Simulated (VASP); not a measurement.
Input:

```
CoPdO2
1.0
    1.39633     0.80617     5.81061
   -1.39633     0.80617     5.81061
    0.00000    -1.61234     5.81061
Co Pd O
1 1 2
Direct
  0.50000   0.50000   0.50000
  0.00000   0.00000   0.00000
  0.88753   0.88753   0.88753
  0.11247   0.11247   0.11247
```

Level of theory: PBE GGA, VASP's PBE PAW potentials (set 64) (plane waves; VASP). Settings: 400 eV cut-off, 9×9×9 Γ-centred mesh, Fermi-Dirac smearing of 0.10 eV, potentials Co Pd O.

The run has a spin-polarised start. Other spin orders were not tried in this run.

### Question
Give the spin-up energies of bands 6 to 19 at the high-symmetry points, in eV from the Fermi level.

### Answer

| band | Γ | T | H2 | L | S0 | F |
|---|---|---|---|---|---|---|
| 6 | -5.60 | -6.26 | -6.72 | -5.96 | -6.65 | -6.18 |
| 7 | -4.28 | -5.54 | -5.55 | -5.77 | -5.71 | -4.85 |
| 8 | -3.13 | -3.84 | -5.52 | -5.12 | -5.37 | -4.73 |
| 9 | -3.13 | -3.84 | -3.04 | -4.79 | -2.97 | -4.64 |
| 10 | -2.93 | -2.92 | -2.76 | -2.52 | -2.81 | -3.40 |
| 11 | -2.93 | -2.92 | -2.75 | -1.79 | -2.74 | -2.11 |
| 12 | -1.99 | -1.84 | -2.26 | -1.59 | -2.26 | -1.79 |
| 13 | -1.99 | -1.84 | -1.51 | -1.22 | -1.51 | -1.21 |
| 14 | -1.71 | -0.97 | -1.31 | -0.93 | -1.32 | -0.99 |
| 15 | -1.71 | -0.97 | -0.86 | -0.54 | -0.84 | -0.54 |
| 16 | -1.19 | -0.67 | 0.42 | 0.77 | 0.41 | 0.14 |
| 17 | 2.12 | 1.78 | 1.32 | 1.35 | 1.34 | 2.00 |
| 18 | 2.12 | 1.78 | 1.72 | 1.65 | 1.69 | 2.12 |
| 19 | 3.13 | 4.30 | 7.18 | 3.34 | 7.48 | 3.35 |

The run ended without magnetic moments, so the spin-down bands are the same.

It has no gap at this level: it comes out as a metal or semimetal.

The structure comes from a computed database's CoPdO2 entry; how it stands against other phases isn't given here. The cell was not relaxed at this level, where it is under a pressure of about 13 GPa, so these are the bands of a compressed crystal.
